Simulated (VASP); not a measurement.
OSZICAR of a VASP run on WSe2:

File OSZICAR:
```
       N       E                     dE             d eps       ncg     rms          rms(c)
DAV:   1     0.491364782351E+03    0.49136E+03   -0.20846E+04   344   0.938E+02
DAV:   2    -0.191924503727E+02   -0.51056E+03   -0.50056E+03   525   0.219E+02
DAV:   3    -0.883937470442E+02   -0.69201E+02   -0.68902E+02   392   0.916E+01
DAV:   4    -0.906509175206E+02   -0.22572E+01   -0.22505E+01   493   0.186E+01
DAV:   5    -0.907107414139E+02   -0.59824E-01   -0.59758E-01   520   0.266E+00    0.458E+01
DAV:   6    -0.875256592989E+02    0.31851E+01   -0.20437E+01   501   0.147E+01    0.186E+01
DAV:   7    -0.869766460538E+02    0.54901E+00   -0.96013E+00   477   0.112E+01    0.107E+01
DAV:   8    -0.866328997023E+02    0.34375E+00   -0.13914E+00   504   0.482E+00    0.126E+00
DAV:   9    -0.866259295392E+02    0.69702E-02   -0.18510E-01   533   0.155E+00    0.428E-01
DAV:  10    -0.866201115715E+02    0.58180E-02   -0.31539E-02   488   0.639E-01    0.364E-01
DAV:  11    -0.866195158715E+02    0.59570E-03   -0.50852E-03   485   0.279E-01    0.120E-01
DAV:  12    -0.866184399804E+02    0.10759E-02   -0.41770E-03   432   0.212E-01    0.502E-02
DAV:  13    -0.866187467802E+02   -0.30680E-03   -0.89376E-04   496   0.928E-02    0.481E-02
DAV:  14    -0.866190724434E+02   -0.32566E-03   -0.15251E-04   456   0.476E-02    0.185E-02
DAV:  15    -0.866191498249E+02   -0.77381E-04   -0.55077E-05   389   0.218E-02    0.137E-02
DAV:  16    -0.866193204219E+02   -0.17060E-03   -0.67982E-05   392   0.251E-02    0.111E-02
DAV:  17    -0.866194057319E+02   -0.85310E-04   -0.12563E-05   325   0.124E-02    0.125E-02
DAV:  18    -0.866195298234E+02   -0.12409E-03   -0.54568E-06   296   0.708E-03    0.426E-03
DAV:  19    -0.866195846548E+02   -0.54831E-04   -0.33000E-06   293   0.504E-03    0.425E-03
DAV:  20    -0.866196187222E+02   -0.34067E-04   -0.25617E-06   288   0.327E-03    0.164E-03
DAV:  21    -0.866196334662E+02   -0.14744E-04   -0.15164E-06   272   0.303E-03    0.119E-03
DAV:  22    -0.866196357194E+02   -0.22532E-05   -0.44771E-07   232   0.187E-03
   1 F= -.90701272E+02 E0= -.90701272E+02  d E =-.907013E+02
       N       E                     dE             d eps       ncg     rms          rms(c)
DAV:   1    -0.866297371407E+02   -0.10104E-01   -0.39409E-01   364   0.230E+00    0.312E-01
DAV:   2    -0.866316072264E+02   -0.18701E-02   -0.24361E-02   424   0.622E-01    0.375E-01
DAV:   3    -0.866315899723E+02    0.17254E-04   -0.41948E-04   480   0.846E-02    0.320E-01
DAV:   4    -0.866315338355E+02    0.56137E-04   -0.35767E-04   480   0.716E-02    0.127E-01
DAV:   5    -0.866315250139E+02    0.88217E-05   -0.75080E-05   456   0.332E-02
   2 F= -.90706501E+02 E0= -.90706501E+02  d E =-.522914E-02
       N       E                     dE             d eps       ncg     rms          rms(c)
DAV:   1    -0.866360114069E+02   -0.44776E-02   -0.15465E-01   358   0.144E+00    0.221E-01
DAV:   2    -0.866367519029E+02   -0.74050E-03   -0.97465E-03   432   0.386E-01    0.239E-01
DAV:   3    -0.866367407777E+02    0.11125E-04   -0.17444E-04   480   0.557E-02    0.198E-01
DAV:   4    -0.866367120048E+02    0.28773E-04   -0.62594E-05   432   0.318E-02    0.595E-02
DAV:   5    -0.866367063833E+02    0.56215E-05   -0.93250E-06   256   0.124E-02
   3 F= -.90707502E+02 E0= -.90707502E+02  d E =-.623063E-02
```

Question: Which electronic solver shows in the log?

Answer: It is blocked Davidson (ALGO = Normal, or the opening steps of other solvers). The INCAR had ALGO = Normal.

Question: Can the final energy be trusted as converged?

Answer: The run converged. It stopped with EDIFF = 1E-5, NELM = 100, NSW = 70 and EDIFFG = -0.03 after 3 ionic steps (PBE GGA with D3 dispersion (Becke-Johnson damping), plane waves, VASP's PBE PAW potentials (set 64)).

The cell is a thin slab with vacuum, built from WSe2 (2H layered).
